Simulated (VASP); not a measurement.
Input:

```yaml
crystal:
  lattice:
    - [0.00000, 1.78672, 1.78672]
    - [1.78672, 0.00000, 1.78672]
    - [1.78672, 1.78672, 0.00000]
  atoms:
    - { symbol: C, position: [0.00000, 0.00000, 0.00000] }
    - { symbol: C, position: [0.25000, 0.25000, 0.25000] }
```

The numbers are results of PBE GGA, VASP's PBE PAW potentials (set 64) (plane waves; VASP), not measurements. Numerical set-up: 600 eV cut-off, 12×12×12 Γ-centred mesh, Gaussian smearing of 0.050 eV, potentials C.

Stress in GPa, positive for a compressed cell; the cube axes lie along x, y and z, and the ions stay on their sites.

```tsv
strain	σxx	σyy	σzz
none	-0.68	-0.68	-0.68
εxx = -1.0 %	9.95	0.65	0.65
εxx = +1.0 %, εyy = +1.0 %, εzz = +1.0 %	-12.90	-12.90	-12.90
```

Task: Fit C11 and C12 to these rows, and predict the stress for εyy = +2.0 %.

Result: Least squares on Δσ_i = −C11 ε_i − C12 (ε_j + ε_k) over all components shown gives C11 = 1031 GPa and C12 = 101 GPa, and so σxx, σyy, σzz = -2.70, -21.30, -2.70 GPa. The run gave -2.83, -21.12, -2.83 GPa; the difference holds the non-linear terms and numerical noise. The fitted constants are effective values for these few rows, not the zero-strain elastic constants: one row is compressed and the other stretched, so non-linear terms enter the fit and pull C12 well down.

Left out are shears, moved atoms, failed runs and, from the fit, strains over 2.5 %.

The compound is C in the diamond structure.
